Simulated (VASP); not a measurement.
These are SCAN meta-GGA, VASP's PBE PAW potentials (set 64) (plane waves; VASP 6.6.1) values and carry that method's errors.

VASP input:

File KPOINTS:
```
Automatic mesh
0
Gamma
14 14 14
0 0 0
```

INCAR:
```
! general
SYSTEM  = VN
PREC    = Accurate
ENCUT   = 520
LREAL   = .FALSE.   ! projection in real space or not
LASPH   = .TRUE.   ! aspherical one-centre terms

! electronic loop
EDIFF   = 1E-6   ! SCF stop (eV)
NELM    = 100
ALGO    = Normal   ! blocked Davidson
LMAXMIX = 4   ! l cut-off of mixed one-centre charges
LMIXTAU = .TRUE.

! smearing
ISMEAR  = 1   ! Methfessel-Paxton
SIGMA   = 0.1   ! width (eV)

! functional
METAGGA = SCAN

! ions
IBRION  = 2
NSW     = 60   ! most ionic steps
ISIF    = 3   ! ions, shape and volume
EDIFFG  = -0.01

! output
LWAVE   = .FALSE.
LCHARG  = .FALSE.
```

### POSCAR
```
VN
1
    0.0000000000     2.0482255063     2.0482255063
    2.0482255063    -0.0000000000     2.0482255063
    2.0482255063     2.0482255063     0.0000000000
V N
1 1
Direct
  0.0000000000   0.0000000000   0.0000000000
  0.5000000000   0.5000000000   0.5000000000
```

POTCAR, in this order: V_sv N (PBE.64 set). Program: vasp_std.

The run wrote:

### OUTCAR
```
 ion  position               nearest neighbor table
   1  0.000  0.000  0.000-   2 2.05   2 2.05   2 2.05   2 2.05   2 2.05   2 2.05
   2  0.500  0.500  0.500-   1 2.05   1 2.05   1 2.05   1 2.05   1 2.05   1 2.05
  LATTYP: Found a face centered cubic cell.
 ALAT       =     4.0964510126
 Subroutine PRICEL returns:
 Original cell was already a primitive cell.
 Subroutine GETGRP returns: Found 48 space group operations
The static configuration has the point symmetry O_h .
The dynamic configuration has the point symmetry O_h .
 Subroutine INISYM returns: Found 48 space group operations
 Subroutine IBZKPT returns following result:
 Found    104 irreducible k-points:

 Following reciprocal coordinates:
            Coordinates               Weight
  0.000000  0.000000  0.000000      1.000000
  0.071429  0.000000  0.000000      8.000000
  0.142857  0.000000  0.000000      8.000000
  0.214286  0.000000  0.000000      8.000000
  0.285714  0.000000  0.000000      8.000000
  0.357143  0.000000  0.000000      8.000000
  0.428571  0.000000  0.000000      8.000000
  0.500000  0.000000  0.000000      4.000000
  0.071429  0.071429  0.000000      6.000000
  0.142857  0.071429  0.000000     24.000000
  0.214286  0.071429  0.000000     24.000000
  0.285714  0.071429  0.000000     24.000000
  0.357143  0.071429  0.000000     24.000000
  0.428571  0.071429  0.000000     24.000000
  0.500000  0.071429  0.000000     24.000000
 -0.428571  0.071429  0.000000     24.000000
 -0.357143  0.071429  0.000000     24.000000
 -0.285714  0.071429  0.000000     24.000000
 -0.214286  0.071429  0.000000     24.000000
 -0.142857  0.071429  0.000000     24.000000
 -0.071429  0.071429  0.000000     12.000000
  0.142857  0.142857  0.000000      6.000000
  0.214286  0.142857  0.000000     24.000000
  0.285714  0.142857  0.000000     24.000000
...
```

**OSZICAR**
```
       N       E                     dE             d eps       ncg     rms          rms(c)
DAV:   1     0.138577168583E+03    0.13858E+03   -0.10347E+04  2704   0.161E+03
DAV:   2    -0.316858776299E+02   -0.17026E+03   -0.16505E+03  2894   0.443E+02
DAV:   3    -0.395315754870E+02   -0.78457E+01   -0.77364E+01  3011   0.964E+01
DAV:   4    -0.396462667676E+02   -0.11469E+00   -0.11399E+00  3149   0.111E+01
DAV:   5    -0.396476315009E+02   -0.13647E-02   -0.13647E-02  2988   0.113E+00    0.346E+01
DAV:   6    -0.288697118390E+02    0.10778E+02   -0.39062E+01  3494   0.886E+01    0.947E+00
DAV:   7    -0.292826494578E+02   -0.41294E+00   -0.10047E+01  3123   0.434E+01    0.963E+00
DAV:   8    -0.291437921947E+02    0.13886E+00   -0.11184E+00  2916   0.144E+01    0.155E+00
DAV:   9    -0.291064346497E+02    0.37358E-01   -0.20652E-01  2744   0.553E+00    0.715E-01
DAV:  10    -0.290903890434E+02    0.16046E-01   -0.28058E-02  2704   0.275E+00    0.354E-01
DAV:  11    -0.290889103920E+02    0.14787E-02   -0.54392E-03  2719   0.103E+00    0.119E-01
DAV:  12    -0.290895477680E+02   -0.63738E-03   -0.76470E-04  2739   0.355E-01    0.671E-02
DAV:  13    -0.290895739026E+02   -0.26135E-04   -0.37449E-05  2879   0.797E-02    0.153E-02
DAV:  14    -0.290896055579E+02   -0.31655E-04   -0.66031E-05  2704   0.962E-02    0.412E-03
DAV:  15    -0.290896003326E+02    0.52253E-05   -0.26002E-06  2706   0.215E-02    0.438E-03
DAV:  16    -0.290895996729E+02    0.65967E-06   -0.32917E-07  1357   0.870E-03
   1 F= -.29089600E+02 E0= -.29089693E+02  d E =-.290896E+02
```

### OUTCAR
```
------------------------ aborting loop because EDIFF is reached ----------------------------------------
  FORCE on cell =-STRESS in cart. coord.  units (eV):
  Direction    XX          YY          ZZ          XY          YZ          ZX
  --------------------------------------------------------------------------------------
  Total       -0.0164277     -0.0164277     -0.0164277      0.0000000      0.0000000      0.0000000
  in kB       -1.5315230     -1.5315230     -1.5315230      0.0000000      0.0000000      0.0000000
  external PRESSURE =      -1.5315230 kB  Pullay stress =       0.0000000 kB
  volume of cell :       17.19
      direct lattice vectors                 reciprocal lattice vectors
     0.000000000  2.048225506  2.048225506    -0.244113746  0.244113746  0.244113746
     2.048225506  0.000000000  2.048225506     0.244113746 -0.244113746  0.244113746
     2.048225506  2.048225506  0.000000000     0.244113746  0.244113746 -0.244113746
 POSITION                                       TOTAL-FORCE (eV/Angst)
 -----------------------------------------------------------------------------------
      0.00000      0.00000      0.00000         0.000000     -0.000000     -0.000000
      2.04823      2.04823      2.04823        -0.000000      0.000000      0.000000
 -----------------------------------------------------------------------------------
    total drift:                                0.000000     -0.000000     -0.000000
  FREE ENERGIE OF THE ION-ELECTRON SYSTEM (eV)
  ---------------------------------------------------
  free  energy   TOTEN  =       -29.0895996729 eV

  energy  without entropy=      -29.0898811357  energy(sigma->0) =      -29.08969349

 reached required accuracy - stopping structural energy minimisation
```
(Selected blocks of OUTCAR.)

### OUTCAR
```
 val. band max:       12.3311660410   @ k =  -0.2857   0.3571   0.0714

 cond. band min:      12.3541747659   @ k =  -0.1429   0.1429   0.0000


 Fermi energy:        12.3441816203

 k-point     1 :       0.0000    0.0000    0.0000
  band No.  band energies     occupation
      1     -55.9985      2.00000
      2     -28.4082      2.00000
      3     -28.4080      2.00000
      4     -28.4078      2.00000
      5      -6.9795      2.00000
      6       9.8021      2.00000
      7       9.8021      2.00000
      8       9.8021      2.00000
      9      10.6967      2.00000
     10      10.6967      2.00000
     11      10.6979      2.00000
     12      11.9044      2.00000
     13      11.9055      2.00000

 k-point     2 :       0.0714    0.0000    0.0000
  band No.  band energies     occupation
      1     -55.9946      2.00000
      2     -28.4356      2.00000
      3     -28.4106      2.00000
      4     -28.4103      2.00000
      5      -6.8708      2.00000
      6       9.0665      2.00000
      7       9.2240      2.00000
      8       9.2242      2.00000
      9      10.8660      2.00000
     10      10.8668      2.00000
     11      11.1332      2.00000
     12      12.4820     -0.06507
     13      12.4829     -0.06446

 k-point     3 :       0.1429    0.0000    0.0000
  band No.  band energies     occupation
      1     -55.9836      2.00000
      2     -28.5122      2.00000
      3     -28.4173      2.00000
      4     -28.4171      2.00000
      5      -6.5562      2.00000
      6       7.8079      2.00000
      7       8.2973      2.00000
      8       8.2976      2.00000
      9      11.1587      2.00000
     10      11.1595      2.00000
     11      11.6366      2.00000
     12      13.6011     -0.00000
     13      13.6019     -0.00000

 k-point     4 :       0.2143    0.0000    0.0000
  band No.  band energies     occupation
      1     -55.9677      2.00000
      2     -28.6214      2.00000
      3     -28.4271      2.00000
...
```

The compound is VN in the rock salt structure, which distorts at low temperature. It was relaxed first. The start is the result of an earlier pass. The run is not spin-polarised, so no magnetic state was tried. VASP warned that the highest band is occupied, so more bands are needed.
